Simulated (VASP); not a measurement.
Write the native input for VASP 6.6.1 that does the following.

| Quantity | Value |
| --- | --- |
| Task | atomic charges |
| Functional | PBE |
| Dispersion | TS |
| Potentials or basis | VASP PAW PBE potentials, release 64 (F, Sn_d, Cl) |
| Cutoff | 520 eV |
| k mesh | 1 × 1 × 1 |
| Occupations | gaussian, width 0.01 eV |
| Spin | no spin polarisation |
| Further INCAR settings | ALGO = Normal; EDIFF = 1e-07 |

The structure of FSnCl lies in POSCAR:

```
SnClF
1.0
   12.0000000000      0.0000000000      0.0000000000
    0.0000000000     12.0000000000      0.0000000000
    0.0000000000      0.0000000000     11.0000000000
F Sn Cl
1 1 1
Direct
    0.3925875000      0.5323375000      0.4446863600
    0.5220791700      0.5885875000      0.5296954500
    0.6095791700      0.4149125000      0.5614954500
```

These files were run (other wordings do the same):

INCAR

```
SYSTEM = SnClF
  PREC = Accurate
  ENCUT = 520
  EDIFF = 1E-7
  ISMEAR = 0
  SIGMA = 0.01
  LREAL = .False.
  LASPH = .True.
  NELM = 80
  ALGO = Normal
  ISIF = 2
  LWAVE = .False.
  LCHARG = .False.
  GGA = PE
  IVDW = 2
  LORBIT = 10
```

KPOINTS

```
Automatic mesh
0
Gamma
  1 1 1
  0 0 0
```

Potentials or basis: VASP PAW PBE potentials, release 64 (F, Sn_d, Cl).

Command:

```bash
$ cat potpaw_PBE.64/F/POTCAR potpaw_PBE.64/Sn_d/POTCAR potpaw_PBE.64/Cl/POTCAR > POTCAR
$ mpirun -np 1 vasp_gam > vasp.out
```

Results of the run:

```yaml
Largest_force: 0.833 eV/Å
Gap_between_the_frontier_levels: 3.53 eV
Valence_electrons_inside_the_program's_atomic_spheres: F 6.06; Sn 12.16; Cl 5.11
Hirshfeld_charges: F -0.30; Sn +0.52; Cl -0.22 e
Dispersion_energy_per_atom: -0.002 eV
```

Caveat: spin-orbit coupling is left out, which moves the levels of the heavy elements.

Run time: 2.3 min on 1 thread of Intel(R) Xeon(R) Platinum 8559C (Emerald Rapids) (shared host), peak memory 1.2 GiB.
